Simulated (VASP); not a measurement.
# Ba3NaBeAuO8 (a cell with a defect) in VASP: single point with revPBE

Aim: the single point of Ba3NaBeAuO8 (a cell with a defect) with revPBE.

Program: VASP 6.6.1. These are calculated values, not measurements. Logs are shortened: lines on timing, memory, paths and dates and some standing lists are left out, and cuts for length are marked.

## 1. The structure

The cell holds a defect, 14 atoms: a = 5.726 Å, b = 5.619 Å, c = 8.329 Å, α = 70.13°, β = 70.46°, γ = 89.40°.

The cell was built by a generator and needn't be a form met in nature.

## 2. Single point, revPBE

Contents of INCAR:

```
  PREC = Accurate
  ENCUT = 520
  EDIFF = 1E-6
  ISMEAR = -5
  SIGMA = 0.1
  LREAL = False
  LASPH = True
  NELM = 100
  ALGO = Fast
  ISIF = 2
  LWAVE = False
  LCHARG = True
  GGA = RE
  LELF = True
  LVHAR = True
  NELECT = 96.0
  NBANDS = 62
```

Contents of KPOINTS:

```
regular mesh
0
Gamma
  4 4 3
```

Contents of POSCAR:

```
Ba3NaBeAuO8
1.0
    0.0294540000      5.7253800000      0.0412810000
    5.6190270000      0.0294540000      0.0028670000
    2.8205250000      2.8239240000     -7.3107450000
Au Na Ba Be O
1 1 3 1 8
Direct
    0.9986950000      0.9963810000      0.9979890000
    0.5002490000      0.4981230000      0.9923240000
    0.6298260000      0.1073530000      0.7758620000
    0.1183580000      0.6137950000      0.7559550000
    0.3774380000      0.8694240000      0.2505450000
    0.8720520000      0.3732190000      0.2468990000
    0.3374960000      0.3479800000      0.3040300000
    0.6534660000      0.6517170000      0.6899920000
    0.2666400000      0.2576420000      0.4878270000
    0.7351020000      0.7536540000      0.5104520000
    0.2357220000      0.2177860000      0.0015150000
    0.2324920000      0.7827100000      0.9930300000
    0.7567070000      0.7641490000      0.0063160000
    0.7664910000      0.2250480000      0.0027290000
```

Potentials or basis: VASP PAW PBE potentials, release 64 (Au, Na_pv, Ba_sv, Be, O).

Started as:

```sh
cat potpaw_PBE.64/Au/POTCAR potpaw_PBE.64/Na_pv/POTCAR potpaw_PBE.64/Ba_sv/POTCAR potpaw_PBE.64/Be/POTCAR potpaw_PBE.64/O/POTCAR > POTCAR
mpirun -np 1 vasp_std > vasp.out
```

OUTCAR:

```text
PREC = Accurate
   ENCUT = 520
   EDIFF = 1E-6
   ISMEAR = -5
   LREAL = False
   LASPH = True
   NELM = 100
   ISIF = 2
   GGA = RE
   NELECT = 96.0

 ion  position               nearest neighbor table
   1  0.999  0.996  0.998-  12 1.79  14 1.84  11 1.86  13 1.88   3 3.17   4 3.31   4 3.34   5 3.41
                             5 3.41   3 3.41
   2  0.500  0.498  0.992-  14 2.15  11 2.16  13 2.16  12 2.20   8 2.22   7 2.29   3 3.22   3 3.24
                             4 3.33   4 3.37   5 3.39   5 3.39
   3  0.630  0.107  0.776-  13 2.51  14 2.54  12 2.62  11 2.63   8 2.87   8 2.89   1 3.17   2 3.22
                             2 3.24  10 3.36   1 3.41   5 3.48   4 3.92   4 3.93   4 4.07   4 4.14
   4  0.118  0.614  0.756-  14 2.71  12 2.72  11 2.72  13 2.76   8 2.88   8 2.92   1 3.31   2 3.33
                             1 3.34   2 3.37   5 3.71   3 3.92   3 3.93   3 4.07   3 4.14
   5  0.377  0.869  0.251-  13 2.65  11 2.67  14 2.73  12 2.73   7 2.81   7 2.87   9 3.27   9 3.34
                             2 3.39   2 3.39   1 3.41   1 3.41   3 3.48   4 3.71
   6  0.872  0.373  0.247-
   7  0.337  0.348  0.304-   9 1.35   2 2.29   5 2.81   5 2.87
   8  0.653  0.652  0.690-  10 1.32   2 2.22   3 2.87   4 2.88   3 2.89   4 2.92
   9  0.267  0.258  0.488-   7 1.35   5 3.27   5 3.34
  10  0.735  0.754  0.510-   8 1.32   3 3.36
  11  0.236  0.218  0.002-   1 1.86   2 2.16   3 2.63   5 2.67   4 2.72
  12  0.232  0.783  0.993-   1 1.79   2 2.20   3 2.62   4 2.72   5 2.73
  13  0.757  0.764  0.006-   1 1.88   2 2.16   3 2.51   5 2.65   4 2.76
  14  0.766  0.225  0.003-   1 1.84   2 2.15   3 2.54   4 2.71   5 2.73

  LATTYP: Found a triclinic cell.
 ALAT       =     5.7256045797
 B/A-ratio  =     1.3938265483
 C/A-ratio  =     1.4547423934
 COS(alpha) =     0.0005791446
 COS(beta)  =     0.3344362481
 COS(gamma) =     0.7101341473

  Lattice vectors:

 A1 = (  -0.0294540000,  -5.7253800000,  -0.0412810000)
 A2 = (   5.5895730000,  -5.6959260000,  -0.0384140000)
 A3 = (  -2.8205250000,  -2.8239240000,   7.3107450000)

Analysis of symmetry for initial positions (statically):
=====================================================================
 Subroutine PRICEL returns:
 Original cell was already a primitive cell.

 Routine SETGRP: Setting up the symmetry group for a
 triclinic supercell.

 Subroutine GETGRP returns: Found  1 space group operations
 (whereof  1 operations were pure point group operations)
 out of a pool of  2 trial point group operations.

The static configuration has the point symmetry C_1 .

Analysis of symmetry for dynamics (positions and initial velocities):
=====================================================================
 Subroutine PRICEL returns:
 Original cell was already a primitive cell.

 Routine SETGRP: Setting up the symmetry group for a
 triclinic supercell.

 Subroutine GETGRP returns: Found  1 space group operations
 (whereof  1 operations were pure point group operations)
 out of a pool of  2 trial point group operations.

The dynamic configuration has the point symmetry C_1 .

 Subroutine INISYM returns: Found  1 space group operations
 (whereof  1 operations are pure point group operations),
 and found     1 'primitive' translations

----------------------------------------------------------------------------------------

                                     Primitive cell

  volume of cell :     235.8858

  direct lattice vectors                    reciprocal lattice vectors
     0.029454000  5.725380000  0.041281000    -0.000947182  0.174183289  0.066916411
     5.619027000  0.029454000  0.002867000     0.177939377 -0.001406464  0.068106700
     2.820525000  2.823924000 -7.310745000     0.000064433  0.000982995 -0.136380405

  length of vectors
     5.725604580  5.619104927  8.329279710     0.186597218  0.190533259  0.136383962

  position of ions in fractional coordinates (direct lattice)
     0.998695000  0.996381000  0.997989000
     0.500249000  0.498123000  0.992324000
     0.629826000  0.107353000  0.775862000
     0.118358000  0.613795000  0.755955000
     0.377438000  0.869424000  0.250545000
     0.872052000  0.373219000  0.246899000
     0.337496000  0.347980000  0.304030000
     0.653466000  0.651717000  0.689992000
     0.266640000  0.257642000  0.487827000
     0.735102000  0.753654000  0.510452000
[... 39 lines left out ...]

  Shift w.r.t. Gamma in fractional coordinates (k-lattice)
     0.000000000  0.000000000  0.000000000

 TETIRR: Found    144 inequivalent tetrahedra from      288

 Subroutine IBZKPT returns following result:
 ===========================================

 Found     26 irreducible k-points:

 Following reciprocal coordinates:
            Coordinates               Weight
  0.000000  0.000000  0.000000      1.000000
  0.250000 -0.000000  0.000000      2.000000
  0.500000 -0.000000  0.000000      1.000000
  0.000000  0.250000 -0.000000      2.000000
  0.250000  0.250000 -0.000000      2.000000
  0.500000  0.250000 -0.000000      2.000000
[... 16 lines left out ...]
 -0.000000 -0.250000  0.333333      2.000000
  0.250000 -0.250000  0.333333      2.000000
 [... further k-points ...]
   k-points           NKPTS =     26   k-points in BZ     NKDIM =     26   number of bands    NBANDS=     62
   number of dos      NEDOS =    301   number of ions     NIONS =     14
   total plane-waves  NPLWV = 129024
   dimension x,y,z NGX =    48 NGY =   42 NGZ =   64
   dimension x,y,z NGXF=    96 NGYF=   84 NGZF=  128
   ions per type =               1   1   3   1   8
   NGX,Y,Z   is equivalent  to a cutoff of  13.94, 12.43, 12.77 a.u.
   NGXF,Y,Z  is equivalent  to a cutoff of  27.87, 24.85, 25.55 a.u.
 SYSTEM =  unknown system
   PREC   = accura    normal or accurate (medium, high low for compatibility)
   ISTART =      0    job   : 0-new  1-cont  2-samecut
   ICHARG =      2    charge: 1-file 2-atom 10-const
   ISPIN  =      1    spin polarized calculation?
   LNONCOLLINEAR =      F non collinear calculations
   LSORBIT =      F    spin-orbit coupling
   LASPH  =      T    aspherical Exc in radial PAW
   ENCUT  =  520.0 eV  38.22 Ry    6.18 a.u.  10.65 10.45 15.49*2*pi/ulx,y,z
   NELM   =    100;   NELMIN=  2; NELMDL= -5     # of ELM steps
   EDIFF  = 0.1E-05   stopping-criterion for ELM
   LREAL  =      F    real-space projection
   EDIFFG = 0.1E-04   stopping-criterion for IOM
   NSW    =      0    number of steps for IOM
   IBRION =     -1    ionic relax: 0-MD 1-quasi-New 2-CG
   NFREE  =      0    steps in history (QN), initial steepest desc. (CG)
   ISIF   =      2    stress and relaxation
   ISYM   =      2    0-nonsym 1-usesym 2-fastsym
   POTIM  = 0.5000    time-step for ionic-motion
   TEBEG  =    0.0;   TEEND  =   0.0 temperature during run
   PSTRESS=    0.0 pullay stress
   NELECT =      96.0000    total number of electrons
   NUPDOWN=      -1.0000    fix difference up-down
   EMIN   =  10.00;   EMAX   =-10.00  energy-range for DOS
   EFERMI =   0.00;   METHOD = LEGACY
   ISMEAR =    -5;   SIGMA  =   0.10  broadening in eV -4-tet -1-fermi 0-gaus
   EFERMI_NEDOS =   21; number of points for ismear=-14 and -15
   IALGO  =     68    algorithm
   IMIX   =      4    mixing-type and parameters
     AMIX     =   0.40;   BMIX     =  1.00
     AMIX_MAG =   1.60;   BMIX_MAG =  1.00
  volume/ion in A,a.u.               =      16.85       113.70
  Fermi-wavevector in a.u.,A,eV,Ry     =   1.213197  2.292610 20.025693  1.471847
  Thomas-Fermi vector in A             =   2.348657
   LORBIT       =      0    0 simple, 1 ext, 2 COOP (PROOUT), +10 PAW based schemes
   GGA     = RE    functional components
   LHFCALC =     F    Hartree Fock is set to
   AEXX    =    0.0000 exact exchange contribution
   IVDW    =     0    specifies the selected vdW correction
   LEPSILON=     F    determine dielectric tensor
   LRPA    =     F    only Hartree local field effects (RPA)
 non-spin polarized calculation
 RMM-DIIS sequential band-by-band and
 Fermi weights with tetrahedron method with Bloechl corrections
  energy-cutoff  :      520.00
  volume of cell :      235.89
 maximum number of plane-waves:      6379
 NGX is ok and might be reduce to    48
   NGX = 21   NGY = 21   NGZ = 31

 number of electron      95.9999996 magnetization

 Free energy of the ion-electron system (eV)
  ---------------------------------------------------
  ext. energy  EPLUGINS =         0.00000000
  ---------------------------------------------------
  free energy    TOTEN  =       -67.76166715 eV

  energy without entropy =      -67.76166715  energy(sigma->0) =      -67.76166715

 E-fermi :   2.2455     XC(G=0):  -9.0160

 val. band max:        2.2691727459   @ k =  -0.0000   0.0000   0.3333
 cond. band min:       2.2364088524   @ k =   0.0000   0.5000  -0.0000
 fundamental gap:     -0.0327638935
 Fermi energy:         2.2454998438

 k-point     1 :       0.0000    0.0000    0.0000
  band No.  band energies     occupation
      1     -23.9158      2.00000
      2     -23.5907      2.00000
      3     -23.4506      2.00000
      4     -21.3713      2.00000
      5     -20.6526      2.00000
      6     -18.8612      2.00000
[... 1501 lines left out ...]
     59       7.9792      0.00000
     60       8.2863      0.00000

 [... further k-points ...]

 [bands above 60 left out]

------------------------ aborting loop because EDIFF is reached ----------------------------------------

  FORCE on cell =-STRESS in cart. coord.  units (eV):
  Direction    XX          YY          ZZ          XY          YZ          ZX
  --------------------------------------------------------------------------------------
  -------------------------------------------------------------------------------------
  Total       12.1020071      9.2564334     -3.1896065     -3.0847510     -0.5430700      0.0107861
  in kB       82.1989436     62.8713109    -21.6643639    -20.9521672     -3.6886264      0.0732614
  external PRESSURE =      41.1352969 kB  Pullay stress =       0.0000000 kB

 VOLUME and BASIS-vectors are now :
 -----------------------------------------------------------------------------
  energy-cutoff  :      520.00
  volume of cell :      235.89
      direct lattice vectors                 reciprocal lattice vectors
     0.029454000  5.725380000  0.041281000    -0.000947182  0.174183289  0.066916411
     5.619027000  0.029454000  0.002867000     0.177939377 -0.001406464  0.068106700
     2.820525000  2.823924000 -7.310745000     0.000064433  0.000982995 -0.136380405

 POSITION                                       TOTAL-FORCE (eV/Angst)
 -----------------------------------------------------------------------------------
      8.44296      8.56550     -7.25196         1.058685     -0.779873     -0.463240
      5.61258      5.68103     -7.23255         0.136263     -0.174799     -0.644318
      2.81011      5.80013     -5.64582         0.033014     -0.861373      2.505917
      5.58461      2.83048     -5.51995         0.077727      0.210958      0.028759
      5.60310      2.89410     -1.81360         0.132288     -0.057193     -1.061016
      2.81920      5.70105     -1.76795        -0.132225      0.004326      2.262769
      2.82277      2.80110     -2.20776        -0.067518     -0.477332     -0.481786
      5.62740      5.70902     -5.01551        -0.059191      0.044629     -1.427641
      2.83148      2.91179     -3.55463         0.024226      0.203704     -0.581965
      5.69620      5.67241     -3.69928         0.085059     -0.058345      2.286367
      1.23496      1.36029     -0.00072         2.598303      1.104800     -0.324458
      7.20578      4.15840     -7.24795        -4.568857      3.196351     -0.328849
      4.33388      4.37278     -0.01275        -2.471570     -0.631005     -0.817685
      1.29482      4.40279      0.01234         3.153797     -1.724848     -0.952854
 -----------------------------------------------------------------------------------
    total drift:                               -0.000064     -0.000223     -0.000013

  FREE ENERGIE OF THE ION-ELECTRON SYSTEM (eV)
  ---------------------------------------------------
  free  energy   TOTEN  =       -67.7616671454 eV

  energy  without entropy=      -67.7616671454  energy(sigma->0) =      -67.76166715
```

Run time: 12 min. Hardware: 1 thread of AMD EPYC 9R45 (Zen 5), shared host; peak memory 0.55 GiB.

Results:

```yaml
Free_energy: -67.7617 eV
Largest_force: 5.586 eV/Å
Band_gap_on_the_k_mesh: none (metal or under the smearing width)
```

Forces in eV/Å, atoms in the order of the input:
```
Au   1.059 -0.780 -0.463
Na   0.136 -0.175 -0.644
Ba   0.033 -0.861  2.506
Ba   0.078  0.211  0.029
Ba   0.132 -0.057 -1.061
Be  -0.132  0.004  2.263
O   -0.068 -0.477 -0.482
O   -0.059  0.045 -1.428
O    0.024  0.204 -0.582
O    0.085 -0.058  2.286
O    2.598  1.105 -0.324
O   -4.569  3.196 -0.329
O   -2.472 -0.631 -0.818
O    3.154 -1.725 -0.953
```

Levels at points of the mesh, in eV from the Fermi level:
| k point | band 46 | band 47 | band 48 | band 49 | band 50 | band 51 |
| --- | --- | --- | --- | --- | --- | --- |
| (0.00, 0.00, 0.00) | -0.07 | -0.02 | 0.05 | 0.08 | 0.21 | 3.72 |
| (0.50, 0.00, 0.00) | -0.25 | -0.10 | -0.03 | -0.01 | 0.58 | 3.42 |
| (0.00, 0.50, 0.00) | -0.31 | -0.12 | -0.01 | -0.01 | 0.62 | 3.15 |
| (0.50, 0.50, 0.00) | -0.32 | -0.09 | -0.05 | 0.11 | 0.90 | 3.19 |

Caveat: the cell carries a net charge on a neutralising background, which shifts energy and pressure; the cell is charged against a uniform background, so pressure and absolute levels hang on convention; the PAW data sets were made with another functional, which shifts forces and pressure a little; tetrahedron occupations give inexact forces and stress in metals.
